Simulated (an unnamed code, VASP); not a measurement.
**One calculation of Ca7BeF16 (a cell with a defect) (Fluorite), two programs**

File POSCAR:

```
Ca7BeF16
1.0
    0.0000000000      5.4620000000      5.4620000000
    5.4620000000      0.0000000000      5.4620000000
    5.4620000000      5.4620000000      0.0000000000
Be Ca F
1 7 16
Direct
    0.0000000000      0.0000000000      0.0000000000
    0.0000000000      0.0000000000      0.5000000000
    0.0000000000      0.5000000000      0.0000000000
    0.0000000000      0.5000000000      0.5000000000
    0.5000000000      0.0000000000      0.0000000000
    0.5000000000      0.0000000000      0.5000000000
    0.5000000000      0.5000000000      0.0000000000
    0.5000000000      0.5000000000      0.5000000000
    0.1162995507      0.1162995507      0.1162995507
    0.1162995507      0.1162995507      0.6511013478
    0.1162995507      0.6511013478      0.1162995507
    0.1194914482      0.6268361839      0.6268361839
    0.6511013478      0.1162995507      0.1162995507
    0.6268361839      0.1194914482      0.6268361839
    0.6268361839      0.6268361839      0.1194914482
    0.6268361839      0.6268361839      0.6268361839
    0.3731638161      0.3731638161      0.3731638161
    0.3731638161      0.3731638161      0.8805085518
    0.3731638161      0.8805085518      0.3731638161
    0.3488986522      0.8837004493      0.8837004493
    0.8805085518      0.3731638161      0.3731638161
    0.8837004493      0.3488986522      0.8837004493
    0.8837004493      0.8837004493      0.3488986522
    0.8837004493      0.8837004493      0.8837004493
```

File INCAR.step1:

```
  PREC = Accurate
  ENCUT = 520
  ISMEAR = -1
  SIGMA = 0.01
  LREAL = Auto
  LASPH = T
  NELM = 100
  NBANDS = 110
  GGA = PE
  ALGO = Normal
  EDIFF = 1E-4
  LWAVE = T
  LCHARG = F
```

The input INCAR.step2:

```
  PREC = Accurate
  ENCUT = 520
  EDIFF = 1E-8
  ISMEAR = -1
  SIGMA = 0.01
  LREAL = Auto
  LASPH = T
  NELM = 100
  ALGO = Normal
  ISIF = 2
  LWAVE = F
  LCHARG = F
  METAGGA = R2SCAN
  LMIXTAU = T
  LEFG = T
  NBANDS = 110
  ISTART = 1
```

The input KPOINTS:

```
Automatic mesh
0
Gamma
  3 3 3
```

Input for the unnamed code:

```yaml
crystal:
  lattice:
    - [0.0, 5.462, 5.462]
    - [5.462, 0.0, 5.462]
    - [5.462, 5.462, 0.0]
  atoms:
    - { symbol: Be, position: [0.0, 0.0, 0.0] }
    - { symbol: Ca, position: [0.0, 0.0, 0.5] }
    - { symbol: Ca, position: [0.0, 0.5, 0.0] }
    - { symbol: Ca, position: [0.0, 0.5, 0.5] }
    - { symbol: Ca, position: [0.5, 0.0, 0.0] }
    - { symbol: Ca, position: [0.5, 0.0, 0.5] }
    - { symbol: Ca, position: [0.5, 0.5, 0.0] }
    - { symbol: Ca, position: [0.5, 0.5, 0.5] }
    - { symbol: F, position: [0.1162995507, 0.1162995507, 0.1162995507] }
    - { symbol: F, position: [0.1162995507, 0.1162995507, 0.6511013478] }
    - { symbol: F, position: [0.1162995507, 0.6511013478, 0.1162995507] }
    - { symbol: F, position: [0.1194914482, 0.6268361839, 0.6268361839] }
    - { symbol: F, position: [0.6511013478, 0.1162995507, 0.1162995507] }
    - { symbol: F, position: [0.6268361839, 0.1194914482, 0.6268361839] }
    - { symbol: F, position: [0.6268361839, 0.6268361839, 0.1194914482] }
    - { symbol: F, position: [0.6268361839, 0.6268361839, 0.6268361839] }
    - { symbol: F, position: [0.3731638161, 0.3731638161, 0.3731638161] }
    - { symbol: F, position: [0.3731638161, 0.3731638161, 0.8805085518] }
    - { symbol: F, position: [0.3731638161, 0.8805085518, 0.3731638161] }
    - { symbol: F, position: [0.3488986522, 0.8837004493, 0.8837004493] }
    - { symbol: F, position: [0.8805085518, 0.3731638161, 0.3731638161] }
    - { symbol: F, position: [0.8837004493, 0.3488986522, 0.8837004493] }
    - { symbol: F, position: [0.8837004493, 0.8837004493, 0.3488986522] }
    - { symbol: F, position: [0.8837004493, 0.8837004493, 0.8837004493] }
kpoints:
  mp_grid: { grid: [3, 3, 3] }
scf:
  occupations: { method: fermi_dirac, width: 0.01 }
hamiltonian:
  xc: r2scan
  pseudopotentials: { kind: paw }
output:
  forces: true
  stress: true
  populations: true
  efg:
    quadrupole_moments_barn: { Be: 0.05288, Ca: -0.0408 }
    contact_densities: true
  write_density: true
  write_potential: true
  elf: true
  volumetric_format: npy
```

Alike in both runs: task electric field gradients; functional r2SCAN; k mesh 3 × 3 × 3; occupations fermi-dirac, width 0.01 eV; no spin polarisation.

```csv
,VASP,unnamed code
version,VASP 6.6.1,unnamed code
potentials or method,"VASP PAW PBE potentials, release 64 (Be, Ca_sv, F)","plane-wave PAW, scalar-relativistic"
plane-wave cutoff (eV),520,500
valence electrons in the cell,184,184
```

```csv
,VASP,unnamed code,unnamed code less VASP
gap on the k mesh at the Fermi level (eV),6.72,6.73,+0.010
pressure (GPa),-5.2,-5.6,-0.37
rms of the force components (eV/Å),0.019,0.019,0.0000
Vzz of the field gradient on the site that differs most (V/Å²),40.1,39.5,-0.59
```

Atom by atom the forces differ by 0.010 eV/Å (rms over components). The functional is the same, so the differences come from potentials, cutoffs and numerics.

Caveats: the PAW data sets were made with another functional, which shifts forces and pressure a little (VASP). r2SCAN opens gaps a little over a GGA but as a rule still falls short of measured ones.

Time and hardware:

- unnamed code: 46 s of wall time on 1 thread of an Intel Xeon Platinum 8375C (Ice Lake), started by `dft run input.yaml --threads 1 --pin off --max-ram 2560MiB --backend cpu --events-out ev --progress --plain --runs-dir out`.

Each time is that of a single run on a host shared with other jobs, which can slow it. A run may also have computed things that aren't shown. The unnamed code was a development build. These times show the scale of the cost.
